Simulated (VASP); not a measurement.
# MgZrB2O6 (R-3) in VASP: single point with PBEsol

Aim: the single point of MgZrB2O6 with PBEsol.

Everything below comes from runs of VASP 6.6.1. Logs are shortened: lines on timing, memory, paths and dates and some standing lists are left out, and cuts for length are marked.

### 1 The cell of the first run

Symmetry: R-3, No. 148, trigonal system. The conventional cell has a = 4.753 Å, b = 4.753 Å, c = 15.169 Å, α = 90.00°, β = 90.00°, γ = 120.00°. Mg (site symmetry -3) has 6 O at 2.12 Å within 2.8 Å. Zr (site symmetry -3) has 6 O at 2.11 Å within 2.8 Å. B (site symmetry 3) has 3 O at 1.38 Å within 1.8 Å. Within 1.8 Å of O (site symmetry 1) lie 1 B at 1.38 Å.

### 2 Single point, PBEsol

INCAR

```
  PREC = Accurate
  ENCUT = 520
  EDIFF = 1E-6
  ISMEAR = 0
  SIGMA = 0.01
  LREAL = False
  LASPH = True
  NELM = 100
  ALGO = Normal
  ISIF = 2
  LWAVE = False
  LCHARG = False
  GGA = PS
  NBANDS = 39
```

KPOINTS

```
Automatic mesh
0
Gamma
  6 6 6
```

POSCAR

```
MgZrB2O6
1.0
    2.3763530551      1.3719880761      5.0563391154
   -2.3763530551      1.3719880761      5.0563391154
    0.0000000000     -2.7439761522      5.0563391154
Mg Zr B O
1 1 2 6
Direct
    0.0000000000      0.0000000000      0.0000000000
    0.5000000000      0.5000000000      0.5000000000
    0.7485303063      0.7485303063      0.7485303063
    0.2514696937      0.2514696937      0.2514696937
    0.4610326555      0.7477664205      0.0406662300
    0.7477664205      0.0406662300      0.4610326555
    0.9593337700      0.5389673445      0.2522335795
    0.5389673445      0.2522335795      0.9593337700
    0.2522335795      0.9593337700      0.5389673445
    0.0406662300      0.4610326555      0.7477664205
```

Potentials or basis: VASP PAW PBE potentials, release 64 (Mg, Zr_sv, B, O).

Launch:

```
> cat potpaw_PBE.64/Mg/POTCAR potpaw_PBE.64/Zr_sv/POTCAR potpaw_PBE.64/B/POTCAR potpaw_PBE.64/O/POTCAR > POTCAR
> mpirun -np 1 vasp_std > vasp.out
```

OUTCAR:

```text
PREC = Accurate
   ENCUT = 520
   EDIFF = 1E-6
   ISMEAR = 0
   LREAL = False
   LASPH = True
   NELM = 100
   ISIF = 2
   GGA = PS

 ion  position               nearest neighbor table
   1  0.000  0.000  0.000-   5 2.12   8 2.12   7 2.12  10 2.12   9 2.12   6 2.12   2 3.73   2 3.73
                             2 3.73   2 3.73   2 3.73   2 3.73
   2  0.500  0.500  0.500-   6 2.11   9 2.11   7 2.11  10 2.11   5 2.11   8 2.11   4 3.03   4 3.03
                             3 3.03   3 3.03   4 3.03   3 3.03   1 3.73   1 3.73   1 3.73   1 3.73
   3  0.749  0.749  0.749-  10 1.38   6 1.38   5 1.38   2 3.03   2 3.03   2 3.03
   4  0.251  0.251  0.251-   7 1.38   9 1.38   8 1.38   2 3.03   2 3.03   2 3.03
   5  0.461  0.748  0.041-   3 1.38   2 2.11   1 2.12
   6  0.748  0.041  0.461-   3 1.38   2 2.11   1 2.12
   7  0.959  0.539  0.252-   4 1.38   2 2.11   1 2.12
   8  0.539  0.252  0.959-   4 1.38   2 2.11   1 2.12
   9  0.252  0.959  0.539-   4 1.38   2 2.11   1 2.12
  10  0.041  0.461  0.748-   3 1.38   2 2.11   1 2.12

  LATTYP: Found a trigonal (rhomboedric) cell.
 ALAT       =     5.7529097310
 COS(alpha) =     0.6587467429

  Lattice vectors:

 A1 = (   2.3763530551,   1.3719880761,   5.0563391154)
 A2 = (  -2.3763530551,   1.3719880761,   5.0563391154)
 A3 = (   0.0000000000,  -2.7439761522,   5.0563391154)

Analysis of symmetry for initial positions (statically):
=====================================================================
 Subroutine PRICEL returns:
 Original cell was already a primitive cell.

 Routine SETGRP: Setting up the symmetry group for a
 trigonal (rhombohedral) supercell.

 Subroutine GETGRP returns: Found  6 space group operations
 (whereof  6 operations were pure point group operations)
 out of a pool of 12 trial point group operations.

The static configuration has the point symmetry S_6 .

Analysis of symmetry for dynamics (positions and initial velocities):
=====================================================================
 Subroutine PRICEL returns:
 Original cell was already a primitive cell.

 Routine SETGRP: Setting up the symmetry group for a
 trigonal (rhombohedral) supercell.

 Subroutine GETGRP returns: Found  6 space group operations
 (whereof  6 operations were pure point group operations)
 out of a pool of 12 trial point group operations.

The dynamic configuration has the point symmetry S_6 .

 Subroutine INISYM returns: Found  6 space group operations
 (whereof  6 operations are pure point group operations),
 and found     1 'primitive' translations

----------------------------------------------------------------------------------------

[... 121 lines left out ...]
   EMIN   =  10.00;   EMAX   =-10.00  energy-range for DOS
   EFERMI =   0.00;   METHOD = LEGACY
   ISMEAR =     0;   SIGMA  =   0.01  broadening in eV -4-tet -1-fermi 0-gaus
   EFERMI_NEDOS =   21; number of points for ismear=-14 and -15
   IALGO  =     38    algorithm
   IMIX   =      4    mixing-type and parameters
     AMIX     =   0.40;   BMIX     =  1.00
     AMIX_MAG =   1.60;   BMIX_MAG =  1.00
  volume/ion in A,a.u.               =       9.89        66.75
  Fermi-wavevector in a.u.,A,eV,Ry     =   1.354320  2.559294 24.955566  1.834182
  Thomas-Fermi vector in A             =   2.481501
   LORBIT       =      0    0 simple, 1 ext, 2 COOP (PROOUT), +10 PAW based schemes
   GGA     = PS    functional components
   LHFCALC =     F    Hartree Fock is set to
   AEXX    =    0.0000 exact exchange contribution
   IVDW    =     0    specifies the selected vdW correction
   LEPSILON=     F    determine dielectric tensor
   LRPA    =     F    only Hartree local field effects (RPA)
 non-spin polarized calculation
 Gauss-broadening in eV      SIGMA  =   0.01
  energy-cutoff  :      520.00
  volume of cell :       98.91
 maximum number of plane-waves:      2688
 NGX is ok and might be reduce to    48
   NGX = 21   NGY = 21   NGZ = 21

 number of electron      55.9999996 magnetization

 Free energy of the ion-electron system (eV)
  ---------------------------------------------------
  ext. energy  EPLUGINS =         0.00000000
  ---------------------------------------------------
  free energy    TOTEN  =       -84.64837763 eV

  energy without entropy =      -84.64837763  energy(sigma->0) =      -84.64837763

 E-fermi :   3.1999     XC(G=0): -11.0555

 val. band max:        3.0598018865   @ k =   0.5000   0.0000   0.0000
 cond. band min:       7.2871908735   @ k =   0.5000   0.5000   0.0000
 fundamental gap:      4.2273889871
 Fermi energy:         3.1999014164

 k-point     1 :       0.0000    0.0000    0.0000
  band No.  band energies     occupation
      1     -44.4991      2.00000
      2     -22.7477      2.00000
      3     -22.7477      2.00000
      4     -22.6875      2.00000
      5     -15.9673      2.00000
      6     -14.9200      2.00000
[... 997 lines left out ...]
     38      14.2402      0.00000
     39      14.9369      0.00000

 [... further k-points ...]

------------------------ aborting loop because EDIFF is reached ----------------------------------------

  FORCE on cell =-STRESS in cart. coord.  units (eV):
  Direction    XX          YY          ZZ          XY          YZ          ZX
  --------------------------------------------------------------------------------------
  -------------------------------------------------------------------------------------
  Total        0.6326210      0.6326210     -0.8774939      0.0000001      0.0000000     -0.0000000
  in kB       10.2472047     10.2472047    -14.2136604      0.0000021      0.0000000     -0.0000000
  external PRESSURE =       2.0935830 kB  Pullay stress =       0.0000000 kB

 VOLUME and BASIS-vectors are now :
 -----------------------------------------------------------------------------
  energy-cutoff  :      520.00
  volume of cell :       98.91
      direct lattice vectors                 reciprocal lattice vectors
     2.376353055  1.371988076  5.056339115     0.210406446  0.121478218  0.065923848
    -2.376353055  1.371988076  5.056339115    -0.210406446  0.121478218  0.065923848
     0.000000000 -2.743976152  5.056339115     0.000000000 -0.242956436  0.065923848

 POSITION                                       TOTAL-FORCE (eV/Angst)
 -----------------------------------------------------------------------------------
      0.00000      0.00000      0.00000         0.000000      0.000000      0.000000
      0.00000      0.00000      7.58451        -0.000000      0.000000      0.000000
      0.00000      0.00000     11.35447         0.000000      0.000000     -0.002163
      0.00000      0.00000      3.81455         0.000000      0.000000      0.002163
     -0.68138      1.54687      6.31772        -0.105413     -0.325265      0.050217
      1.68032     -0.18334      6.31772        -0.228981      0.253923      0.050217
      0.99894      1.36353      8.85130        -0.334394     -0.071342     -0.050217
      0.68138     -1.54687      8.85130         0.105413      0.325265     -0.050217
     -1.68032      0.18334      8.85130         0.228981     -0.253923     -0.050217
     -0.99894     -1.36353      6.31772         0.334394      0.071342      0.050217
 -----------------------------------------------------------------------------------
    total drift:                                0.000000      0.000000     -0.000000

  FREE ENERGIE OF THE ION-ELECTRON SYSTEM (eV)
  ---------------------------------------------------
  free  energy   TOTEN  =       -84.6483776344 eV

  energy  without entropy=      -84.6483776344  energy(sigma->0) =      -84.64837763
```

OSZICAR:

```text
N       E                     dE             d eps       ncg     rms          rms(c)
DAV:   1     0.368031934751E+03    0.36803E+03   -0.31182E+04  3264   0.140E+03
DAV:   2    -0.698116595109E+02   -0.43784E+03   -0.42628E+03  3795   0.347E+02
DAV:   3    -0.946202247693E+02   -0.24809E+02   -0.24686E+02  4360   0.818E+01
DAV:   4    -0.955025227918E+02   -0.88230E+00   -0.88046E+00  4610   0.116E+01
DAV:   5    -0.955218680816E+02   -0.19345E-01   -0.19345E-01  4098   0.147E+00    0.282E+01
DAV:   6    -0.847798750981E+02    0.10742E+02   -0.34757E+01  3510   0.373E+01    0.106E+01
DAV:   7    -0.847007107725E+02    0.79164E-01   -0.25308E+00  4481   0.757E+00    0.711E+00
DAV:   8    -0.846620079331E+02    0.38703E-01   -0.42581E-01  3666   0.393E+00    0.962E-01
DAV:   9    -0.846484136129E+02    0.13594E-01   -0.10313E-01  3698   0.160E+00    0.506E-01
DAV:  10    -0.846483437038E+02    0.69909E-04   -0.10060E-02  3780   0.692E-01    0.214E-01
DAV:  11    -0.846483256875E+02    0.18016E-04   -0.85894E-04  3680   0.201E-01    0.493E-02
DAV:  12    -0.846483719772E+02   -0.46290E-04   -0.10403E-04  3747   0.666E-02    0.152E-02
DAV:  13    -0.846483767461E+02   -0.47688E-05   -0.88966E-06  4048   0.174E-02    0.507E-03
DAV:  14    -0.846483776344E+02   -0.88836E-06   -0.79488E-07  2707   0.559E-03
   1 F= -.84648378E+02 E0= -.84648378E+02  d E =-.448023E-89
```

Wall time 2.8 min (1 thread of AMD EPYC 9R45 (Zen 5), shared host); peak memory 0.37 GiB.

What came out:

```
Free energy            : -84.6484 eV
Pressure               : 0.2 GPa
Largest force          : 0.346 eV/Å
Band gap on the k mesh : 4.23 eV (least direct gap 4.31 eV)
```

Forces in eV/Å, atoms in the order of the input:
```
Mg   0.000  0.000  0.000
Zr   0.000  0.000  0.000
B    0.000  0.000 -0.002
B    0.000  0.000  0.002
O   -0.105 -0.325  0.050
O   -0.229  0.254  0.050
O   -0.334 -0.071 -0.050
O    0.105  0.325 -0.050
O    0.229 -0.254 -0.050
O    0.334  0.071  0.050
```

Levels at points of the mesh, in eV from the valence-band top:
```csv
k point,band 24,band 25,band 26,band 27,band 28,band 29,band 30,band 31,band 32,band 33
"(0.00, 0.00, 0.00)",-1.03,-1.03,-0.60,-0.14,-0.14,4.81,4.81,5.13,6.17,6.51
"(0.50, 0.00, 0.00)",-1.40,-1.09,-0.79,-0.48,0.00,4.31,4.75,5.07,6.96,7.45
"(0.50, 0.50, 0.00)",-1.46,-0.98,-0.79,-0.59,-0.14,4.23,4.61,5.13,6.77,8.12
"(0.50, 0.50, 0.50)",-1.06,-0.67,-0.67,-0.61,-0.61,4.82,4.82,4.84,7.17,7.94
```

Caveat: the PAW data sets were made with another functional, which shifts forces and pressure a little. A k mesh can miss the band edges.
